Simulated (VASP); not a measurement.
# Antimonene and its bilayer, part 6 of 8

What are the lattice, gap and band positions of antimonene, and what does a second sheet change?

VASP 6.6.1, plane waves and PAW; the level of theory is named at each step.

So far. Step 6 (The slab in a field, field 0.1): Energy at zero smearing: -50.69547 eV. Step 8 (A rigid stacking): Energy at zero smearing: -101.60327 eV.

### 9. A rigid stacking

Level of this step: r2SCAN with rVV10; plane waves and PAW (Sb) (VASP).

The input, INCAR:

```
SYSTEM = Sb
PREC = Normal
ENCUT = 350
EDIFF = 1E-05
NELM = 120
ISMEAR = 0
SIGMA = 0.03
LREAL = .FALSE.
ALGO = Normal
METAGGA = R2SCAN
LUSE_VDW = .TRUE.
IVDW_NL = 2
BPARAM = 11.95
CPARAM = 0.0093
LASPH = .TRUE.
NBANDS = 16
LORBIT = 11
LWAVE = .FALSE.
LCHARG = .FALSE.
KPAR = 4
IDIPOL = 3
LDIPOL = .TRUE.
DIPOL = 0.5 0.5 0.5
```

The input, POSCAR:

```
Sb
1.0
    4.0747230263      0.0000000000      0.0000000000
   -2.0373615131      3.5288136542      0.0000000000
    0.0000000000      0.0000000000     23.3697228168
Sb
4
Direct
    0.3333333300      0.6666666700      0.3637184800
    0.6666666700      0.3333333300      0.4336748700
    0.6666666700      0.3333333300      0.5663251300
    0.0000000000      1.0000000000      0.6362815200
```

The input, KPOINTS:

```
Automatic mesh
0
Gamma
9 9 1
0 0 0
```

PAW data sets: Sb (PBE family, release 64).

Started as:

```console
$ mpirun -np 4 vasp_std
```

What it wrote:

```text
[... set-up lines as in an earlier step ...]
 entering main loop
       N       E                     dE             d eps       ncg     rms          rms(c)
Total rVV10 correction in eV:      0.8735069    37.1668378
Total rVV10 correction in eV:      0.8735069    37.1668378
Total rVV10 correction in eV:      0.8735069    37.1668378
Total rVV10 correction in eV:      0.8735069    37.1668378
DAV:   1     0.703218279495E+01    0.70322E+01   -0.49225E+03   384   0.645E+02
DAV:   2    -0.951364235638E+02   -0.10217E+03   -0.98772E+02   504   0.131E+02
DAV:   3    -0.103460277176E+03   -0.83239E+01   -0.82342E+01   520   0.437E+01
DAV:   4    -0.103650034984E+03   -0.18976E+00   -0.18940E+00   568   0.801E+00
DAV:   5    -0.103654458755E+03   -0.44238E-02   -0.44237E-02   592   0.124E+00    0.382E+00
Total rVV10 correction in eV:      0.8781817    37.1672397
Total rVV10 correction in eV:      0.8781817    37.1672397
Total rVV10 correction in eV:      0.8781817    37.1672397
Total rVV10 correction in eV:      0.8781817    37.1672397
[...]
Total rVV10 correction in eV:      0.9009217    37.1668294
DAV:  17    -0.101047843052E+03   -0.22196E-04   -0.39338E-06   384   0.697E-03    0.307E-04
Total rVV10 correction in eV:      0.9009167    37.1668295
Total rVV10 correction in eV:      0.9009167    37.1668295
Total rVV10 correction in eV:      0.9009167    37.1668295
Total rVV10 correction in eV:      0.9009167    37.1668295
DAV:  18    -0.101047855145E+03   -0.12093E-04   -0.10403E-06   304   0.645E-03    0.301E-04
Total rVV10 correction in eV:      0.9009094    37.1668314
Total rVV10 correction in eV:      0.9009094    37.1668314
Total rVV10 correction in eV:      0.9009094    37.1668314
Total rVV10 correction in eV:      0.9009094    37.1668314
DAV:  19    -0.101047862991E+03   -0.78468E-05   -0.75741E-07   312   0.499E-03
Total rVV10 correction in eV:      0.9009077    37.1668329
Total rVV10 correction in eV:      0.9009077    37.1668329
Total rVV10 correction in eV:      0.9009077    37.1668329
Total rVV10 correction in eV:      0.9009077    37.1668329
Total rVV10 correction in eV:      0.9009082    37.1668316
Total rVV10 correction in eV:      0.9009082    37.1668316
Total rVV10 correction in eV:      0.9009082    37.1668316
Total rVV10 correction in eV:      0.9009082    37.1668316
   1 F= -.10104786E+03 E0= -.10104732E+03  d E =-.109344E-02
```

It took 86 s on 4 MPI ranks of Intel Xeon Platinum 8559C (Emerald Rapids), shared host; peak memory 1.5 GiB; 5.6 min of CPU time.

OUTCAR, selected parts (step 9):

```text
  Total        1.0878368      1.0878368      4.8457698      0.0000000     -0.0000000      0.0000000
  in kB        5.1867335      5.1867335     23.1043088      0.0000000     -0.0000000      0.0000000
  external PRESSURE =      11.1592586 kB  Pullay stress =       0.0000000 kB

 POSITION                                       TOTAL-FORCE (eV/Angst)
 -----------------------------------------------------------------------------------
     -0.00000      2.35254      8.50000         0.000000      0.000000     -0.315961
      2.03736      1.17627     10.13486        -0.000000      0.000000     -0.925421
      2.03736      1.17627     13.23486         0.000000     -0.000000      0.925421
      0.00000      0.00000     14.86972        -0.000000      0.000000      0.315961
 -----------------------------------------------------------------------------------
    total drift:                               -0.000001      0.000002     -0.000076

  FREE ENERGIE OF THE ION-ELECTRON SYSTEM (eV)
  ---------------------------------------------------
  free  energy   TOTEN  =      -101.0478629915 eV

  energy  without entropy=     -101.0467695562  energy(sigma->0) =     -101.04731627

[... 2 parts as in an earlier step ...]

[... 1 further part left out ...]
[key lines of the parts left out:]
E-fermi :   0.0151
```

The gap is under twice the smearing width, so the edge states are partly filled and the run can't tell a small gap from a semimetal.

Energy at zero smearing: -101.04732 eV.

### 10. A rigid stacking

INCAR is that of step 9.

POSCAR: that of step 9 with these lines changed.

```diff
@@ -10,3 +10,3 @@
     0.6666666700      0.3333333300      0.4336748700
-    0.6666666700      0.3333333300      0.5663251300
-    0.0000000000      1.0000000000      0.6362815200
+    1.0000000000      0.0000000000      0.5663251300
+    0.3333333300      0.6666666700      0.6362815200
```

KPOINTS is that of step 9.

Started as:

```console
$ mpirun -np 4 vasp_std
```

What it wrote:

```text
[... set-up lines as in an earlier step ...]
 entering main loop
       N       E                     dE             d eps       ncg     rms          rms(c)
Total rVV10 correction in eV:      0.8693879    37.1668376
Total rVV10 correction in eV:      0.8693879    37.1668376
Total rVV10 correction in eV:      0.8693879    37.1668376
Total rVV10 correction in eV:      0.8693879    37.1668376
DAV:   1     0.596127426119E+01    0.59613E+01   -0.49251E+03   384   0.645E+02
DAV:   2    -0.961543487989E+02   -0.10212E+03   -0.99608E+02   552   0.130E+02
DAV:   3    -0.103953433526E+03   -0.77991E+01   -0.77748E+01   536   0.423E+01
DAV:   4    -0.104114335289E+03   -0.16090E+00   -0.16083E+00   520   0.756E+00
DAV:   5    -0.104118730205E+03   -0.43949E-02   -0.43949E-02   624   0.126E+00    0.381E+00
Total rVV10 correction in eV:      0.8740064    37.1675853
Total rVV10 correction in eV:      0.8740064    37.1675853
Total rVV10 correction in eV:      0.8740064    37.1675853
Total rVV10 correction in eV:      0.8740064    37.1675853
[...]
Total rVV10 correction in eV:      0.8954100    37.1668284
DAV:  17    -0.101591471994E+03   -0.17343E-04   -0.37405E-06   408   0.711E-03    0.331E-04
Total rVV10 correction in eV:      0.8954027    37.1668327
Total rVV10 correction in eV:      0.8954027    37.1668327
Total rVV10 correction in eV:      0.8954027    37.1668327
Total rVV10 correction in eV:      0.8954027    37.1668327
DAV:  18    -0.101591487641E+03   -0.15647E-04   -0.12603E-06   344   0.705E-03    0.537E-04
Total rVV10 correction in eV:      0.8953961    37.1668320
Total rVV10 correction in eV:      0.8953961    37.1668320
Total rVV10 correction in eV:      0.8953961    37.1668320
Total rVV10 correction in eV:      0.8953961    37.1668320
DAV:  19    -0.101591494812E+03   -0.71714E-05   -0.11141E-06   344   0.615E-03
Total rVV10 correction in eV:      0.8953980    37.1668332
Total rVV10 correction in eV:      0.8953980    37.1668332
Total rVV10 correction in eV:      0.8953980    37.1668332
Total rVV10 correction in eV:      0.8953980    37.1668332
Total rVV10 correction in eV:      0.8953980    37.1668324
Total rVV10 correction in eV:      0.8953980    37.1668324
Total rVV10 correction in eV:      0.8953980    37.1668324
Total rVV10 correction in eV:      0.8953980    37.1668324
   1 F= -.10159149E+03 E0= -.10159149E+03  d E =-.526549E-13
```

Elapsed: 82 s, on 4 MPI ranks; peak memory 1.5 GiB; 5.4 min of CPU time.

OUTCAR, selected parts (step 10):

```text
  Total        0.9799634      0.9799634     -0.1864042      0.0000000      0.0000000     -0.0000000
  in kB        4.6724005      4.6724005     -0.8887630      0.0000000      0.0000000     -0.0000000
  external PRESSURE =       2.8186793 kB  Pullay stress =       0.0000000 kB

 POSITION                                       TOTAL-FORCE (eV/Angst)
 -----------------------------------------------------------------------------------
     -0.00000      2.35254      8.50000         0.000000     -0.000000      0.045418
      2.03736      1.17627     10.13486        -0.000000      0.000000     -0.044376
      0.00000      0.00000     13.23486         0.000000     -0.000000      0.044376
     -0.00000      2.35254     14.86972        -0.000000      0.000000     -0.045418
 -----------------------------------------------------------------------------------
    total drift:                                0.000011     -0.000007     -0.000019

  FREE ENERGIE OF THE ION-ELECTRON SYSTEM (eV)
  ---------------------------------------------------
  free  energy   TOTEN  =      -101.5914948120 eV

  energy  without entropy=     -101.5914948120  energy(sigma->0) =     -101.59149481

[... 2 parts as in an earlier step ...]

[... 1 further part left out ...]
[key lines of the parts left out:]
E-fermi :  -0.2816
```

Energy at zero smearing: -101.59149 eV.

### 11. A rigid stacking

INCAR is that of step 10.

POSCAR: that of step 10 with these lines changed.

```diff
@@ -10,3 +10,3 @@
     0.6666666700      0.3333333300      0.4336748700
-    1.0000000000      0.0000000000      0.5663251300
+    0.6666666700      0.3333333300      0.5663251300
     0.3333333300      0.6666666700      0.6362815200
```

KPOINTS is that of step 10.

Started as:

```console
$ mpirun -np 4 vasp_std
```

What it wrote:

```text
[... set-up lines as in an earlier step ...]
 entering main loop
       N       E                     dE             d eps       ncg     rms          rms(c)
Total rVV10 correction in eV:      0.8735147    37.1668390
Total rVV10 correction in eV:      0.8735147    37.1668390
Total rVV10 correction in eV:      0.8735147    37.1668390
Total rVV10 correction in eV:      0.8735147    37.1668390
DAV:   1     0.676601487225E+01    0.67660E+01   -0.49310E+03   384   0.646E+02
DAV:   2    -0.951970019422E+02   -0.10196E+03   -0.98521E+02   544   0.129E+02
DAV:   3    -0.103381529383E+03   -0.81845E+01   -0.80658E+01   512   0.432E+01
DAV:   4    -0.103574580969E+03   -0.19305E+00   -0.19287E+00   552   0.809E+00
DAV:   5    -0.103580114730E+03   -0.55338E-02   -0.55337E-02   608   0.137E+00    0.382E+00
Total rVV10 correction in eV:      0.8783602    37.1671658
Total rVV10 correction in eV:      0.8783602    37.1671658
Total rVV10 correction in eV:      0.8783602    37.1671658
Total rVV10 correction in eV:      0.8783602    37.1671658
[...]
Total rVV10 correction in eV:      0.9010720    37.1668310
DAV:  18    -0.100968546790E+03   -0.11588E-04   -0.11216E-06   352   0.582E-03    0.330E-04
Total rVV10 correction in eV:      0.9010712    37.1668324
Total rVV10 correction in eV:      0.9010712    37.1668324
Total rVV10 correction in eV:      0.9010712    37.1668324
Total rVV10 correction in eV:      0.9010712    37.1668324
DAV:  19    -0.100968558295E+03   -0.11505E-04   -0.14750E-06   320   0.593E-03    0.143E-04
Total rVV10 correction in eV:      0.9010710    37.1668330
Total rVV10 correction in eV:      0.9010710    37.1668330
Total rVV10 correction in eV:      0.9010710    37.1668330
Total rVV10 correction in eV:      0.9010710    37.1668330
DAV:  20    -0.100968560478E+03   -0.21832E-05   -0.27027E-07   320   0.335E-03
Total rVV10 correction in eV:      0.9010712    37.1668338
Total rVV10 correction in eV:      0.9010712    37.1668338
Total rVV10 correction in eV:      0.9010712    37.1668338
Total rVV10 correction in eV:      0.9010712    37.1668338
Total rVV10 correction in eV:      0.9010704    37.1668335
Total rVV10 correction in eV:      0.9010704    37.1668335
Total rVV10 correction in eV:      0.9010704    37.1668335
Total rVV10 correction in eV:      0.9010704    37.1668335
   1 F= -.10096856E+03 E0= -.10096689E+03  d E =-.334620E-02
```

Run time: 88 s. Hardware: 4 MPI ranks; peak memory 1.5 GiB.

OUTCAR, selected parts (step 11):

```text
  Total        1.2152385      1.2152385      4.8115344      0.0000000     -0.0000000      0.0000000
  in kB        5.7941764      5.7941764     22.9410768      0.0000000     -0.0000000      0.0000000
  external PRESSURE =      11.5098099 kB  Pullay stress =       0.0000000 kB

 POSITION                                       TOTAL-FORCE (eV/Angst)
 -----------------------------------------------------------------------------------
     -0.00000      2.35254      8.50000        -0.000000      0.000000     -0.272719
      2.03736      1.17627     10.13486         0.000000      0.000000     -1.002317
      2.03736      1.17627     13.23486         0.000000      0.000000      1.002317
     -0.00000      2.35254     14.86972        -0.000000     -0.000000      0.272719
 -----------------------------------------------------------------------------------
    total drift:                               -0.000006      0.000003     -0.000000

  FREE ENERGIE OF THE ION-ELECTRON SYSTEM (eV)
  ---------------------------------------------------
  free  energy   TOTEN  =      -100.9685604783 eV

  energy  without entropy=     -100.9652142781  energy(sigma->0) =     -100.96688738

[... 2 parts as in an earlier step ...]

[... 1 further part left out ...]
[key lines of the parts left out:]
E-fermi :  -0.0036
```

Energy at zero smearing: -100.96689 eV.

### 12. A rigid stacking

INCAR is that of step 11.

POSCAR: that of step 11 with these lines changed.

```diff
@@ -10,3 +10,3 @@
     0.6666666700      0.3333333300      0.4336748700
-    0.6666666700      0.3333333300      0.5663251300
-    0.3333333300      0.6666666700      0.6362815200
+    0.0000000000      1.0000000000      0.5663251300
+    0.6666666700      0.3333333300      0.6362815200
```

KPOINTS is that of step 11.

Started as:

```console
$ mpirun -np 4 vasp_std
```

What it wrote:

```text
[... set-up lines as in an earlier step ...]
 entering main loop
       N       E                     dE             d eps       ncg     rms          rms(c)
Total rVV10 correction in eV:      0.8694694    37.1668333
Total rVV10 correction in eV:      0.8694694    37.1668333
Total rVV10 correction in eV:      0.8694694    37.1668333
Total rVV10 correction in eV:      0.8694694    37.1668333
DAV:   1     0.651472470395E+01    0.65147E+01   -0.49119E+03   384   0.645E+02
DAV:   2    -0.961893057317E+02   -0.10270E+03   -0.10006E+03   552   0.130E+02
DAV:   3    -0.103988377982E+03   -0.77991E+01   -0.77731E+01   544   0.423E+01
DAV:   4    -0.104150603898E+03   -0.16223E+00   -0.16216E+00   496   0.759E+00
DAV:   5    -0.104155868531E+03   -0.52646E-02   -0.52646E-02   640   0.135E+00    0.381E+00
Total rVV10 correction in eV:      0.8738369    37.1676307
Total rVV10 correction in eV:      0.8738369    37.1676307
Total rVV10 correction in eV:      0.8738369    37.1676307
Total rVV10 correction in eV:      0.8738369    37.1676307
[...]
Total rVV10 correction in eV:      0.8947674    37.1668280
DAV:  17    -0.101622541382E+03   -0.23132E-04   -0.23543E-06   416   0.704E-03    0.572E-04
Total rVV10 correction in eV:      0.8947638    37.1668283
Total rVV10 correction in eV:      0.8947638    37.1668283
Total rVV10 correction in eV:      0.8947638    37.1668283
Total rVV10 correction in eV:      0.8947638    37.1668283
DAV:  18    -0.101622564130E+03   -0.22748E-04   -0.68467E-06   424   0.896E-03    0.431E-04
Total rVV10 correction in eV:      0.8947585    37.1668290
Total rVV10 correction in eV:      0.8947585    37.1668290
Total rVV10 correction in eV:      0.8947585    37.1668290
Total rVV10 correction in eV:      0.8947585    37.1668290
DAV:  19    -0.101622572506E+03   -0.83757E-05   -0.42431E-07   344   0.526E-03
Total rVV10 correction in eV:      0.8947522    37.1668315
Total rVV10 correction in eV:      0.8947522    37.1668315
Total rVV10 correction in eV:      0.8947522    37.1668315
Total rVV10 correction in eV:      0.8947522    37.1668315
Total rVV10 correction in eV:      0.8947532    37.1668302
Total rVV10 correction in eV:      0.8947532    37.1668302
Total rVV10 correction in eV:      0.8947532    37.1668302
Total rVV10 correction in eV:      0.8947532    37.1668302
   1 F= -.10162257E+03 E0= -.10162257E+03  d E =-.616336E-13
```

Elapsed: 83 s, on 4 MPI ranks; peak memory 1.5 GiB.

OUTCAR, selected parts (step 12):

```text
  Total        0.6886794      0.6886794      0.0037786      0.0000000      0.0000000      0.0000000
  in kB        3.2835777      3.2835777      0.0180160      0.0000000      0.0000000      0.0000000
  external PRESSURE =       2.1950572 kB  Pullay stress =       0.0000000 kB

 POSITION                                       TOTAL-FORCE (eV/Angst)
 -----------------------------------------------------------------------------------
     -0.00000      2.35254      8.50000        -0.000000      0.000000      0.015046
      2.03736      1.17627     10.13486         0.000000     -0.000000     -0.019176
      0.00000      0.00000     13.23486        -0.000000      0.000000     -0.028871
      2.03736      1.17627     14.86972         0.000000     -0.000000      0.033001
 -----------------------------------------------------------------------------------
    total drift:                               -0.000005      0.000005     -0.000175

  FREE ENERGIE OF THE ION-ELECTRON SYSTEM (eV)
  ---------------------------------------------------
  free  energy   TOTEN  =      -101.6225725058 eV

  energy  without entropy=     -101.6225725058  energy(sigma->0) =     -101.62257251

[... 2 parts as in an earlier step ...]

[... 1 further part left out ...]
[key lines of the parts left out:]
E-fermi :  -0.3001
```

Energy at zero smearing: -101.62257 eV.

(Part 6 of 8 ends here.)

[Lines on the potential files, build, host, timing and source positions are cut from VASP's logs without a mark.]

[Logs are printed without paths, hosts, clocks, repeated set-up lines and the standing remarks that a program may print on its own settings, such as how far it seeks lower states.]

[Hosts, paths, dates, database ids (printed as entryN), source tags and the programs' standing remarks are cut or masked in the printed files.]

[Runs that stopped without an error message from VASP are left out.]

[In band tables of VASP the shares of atoms and orbitals are scaled to a sum of 1 inside the atoms' spheres.]
